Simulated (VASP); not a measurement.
Output of a VASP run:

File OSZICAR:
```
       N       E                     dE             d eps       ncg     rms          rms(c)
DAV:   1     0.220496479419E+03    0.22050E+03   -0.16123E+04  2760   0.535E+02
DAV:   2    -0.400131098111E+02   -0.26051E+03   -0.24711E+03  3225   0.189E+02
DAV:   3    -0.509226505316E+02   -0.10910E+02   -0.10668E+02  3800   0.314E+01
DAV:   4    -0.512584270545E+02   -0.33578E+00   -0.33478E+00  3304   0.339E+00
DAV:   5    -0.512632225490E+02   -0.47955E-02   -0.47953E-02  3116   0.414E-01    0.698E+01
DAV:   6    -0.453792979373E+02    0.58839E+01   -0.59801E+00  3054   0.113E+01    0.572E+01
DAV:   7    -0.451851232105E+02    0.19417E+00   -0.66172E-01  3303   0.270E+00    0.319E+01
DAV:   8    -0.451328207805E+02    0.52302E-01   -0.14749E-01  3519   0.165E+00    0.544E+00
DAV:   9    -0.451240324409E+02    0.87883E-02   -0.18392E-02  3126   0.508E-01    0.260E+00
DAV:  10    -0.451242955750E+02   -0.26313E-03   -0.11936E-03  3172   0.128E-01    0.163E-01
DAV:  11    -0.451242394835E+02    0.56091E-04   -0.93833E-05  3099   0.427E-02    0.114E-01
DAV:  12    -0.451242543249E+02   -0.14841E-04   -0.24228E-05  3497   0.157E-02    0.752E-02
DAV:  13    -0.451242539565E+02    0.36839E-06   -0.18645E-06  3139   0.532E-03    0.214E-02
DAV:  14    -0.451242541832E+02   -0.22667E-06   -0.41262E-07  3102   0.227E-03    0.712E-03
DAV:  15    -0.451242542182E+02   -0.35055E-07   -0.26963E-08  2779   0.522E-04
   1 F= -.45124254E+02 E0= -.45124254E+02  d E =-.146780E-20
 imaginary and real dielectric function
```

### OUTCAR
```
------------------------ aborting loop because EDIFF is reached ----------------------------------------
  FORCE on cell =-STRESS in cart. coord.  units (eV):
  Direction    XX          YY          ZZ          XY          YZ          ZX
  --------------------------------------------------------------------------------------
  Total       -0.0370296     -0.0370296     -0.0370296      0.0000000      0.0000000      0.0000000
  in kB       -0.8630318     -0.8630318     -0.8630318      0.0000000      0.0000000      0.0000000
  external PRESSURE =      -0.8630318 kB  Pullay stress =       0.0000000 kB
  volume of cell :       68.74
      direct lattice vectors                 reciprocal lattice vectors
     4.096479164  0.000000000  0.000000000     0.244112068  0.000000000  0.000000000
     0.000000000  4.096479164  0.000000000     0.000000000  0.244112068  0.000000000
     0.000000000  0.000000000  4.096479164     0.000000000  0.000000000  0.244112068
  FREE ENERGIE OF THE ION-ELECTRON SYSTEM (eV)
  ---------------------------------------------------
  free  energy   TOTEN  =       -45.1242542182 eV

  energy  without entropy=      -45.1242542182  energy(sigma->0) =      -45.12425422

 plasma frequency squared (from intraband transitions) (eV^2)
  --------------------------------------------------------------------------------------
       0.000       0.000       0.000
       0.000       0.000       0.000
      -0.000       0.000       0.000

 plasma frequency squared (from interband transitions, int dw w eps(2)(w)) (eV^2)
  --------------------------------------------------------------------------------------
     662.347       0.000      -0.000      -0.000       0.000       0.000
      -0.000       0.000     662.347       0.000       0.000       0.000
       0.000      -0.000       0.000      -0.000     662.347       0.000
```
(Selected blocks of OUTCAR.)

POSCAR:
```
SrHfO3
1
    4.0964791643     0.0000000000     0.0000000000
    0.0000000000     4.0964791643     0.0000000000
    0.0000000000     0.0000000000     4.0964791643
Sr Hf O
1 1 3
Direct
  0.5000000000   0.5000000000   0.5000000000
  0.0000000000   0.0000000000   0.0000000000
  0.0000000000   0.5000000000   0.0000000000
  0.5000000000   0.0000000000   0.0000000000
  0.0000000000   0.0000000000   0.5000000000
```

Reconstruct the remaining input files.

This is not unique; one that fits is the input of the run itself, PBEsol GGA, plane waves, VASP's PBE PAW potentials (set 64).

File KPOINTS:
```
K-points
0
G
  7 7 7
```

INCAR:
```
ALGO=Normal
CSHIFT=0.1
EDIFF=1E-7
ENCUT=520
GGA=PS
ISMEAR=0
LASPH=T
LCHARG=F
LMAXMIX=6
LOPTICS=T
LREAL=F
LWAVE=F
NBANDS=69
NEDOS=1001
NELM=100
PREC=Accurate
SIGMA=0.01
SYSTEM=SrHfO3
```

POTCAR, in this order: Sr_sv Hf_pv O (PBE.64 set). Program: vasp_std.

The structure comes from a computed database's SrHfO3 entry (Pm-3m); how it stands against other phases isn't given here. It was relaxed first.
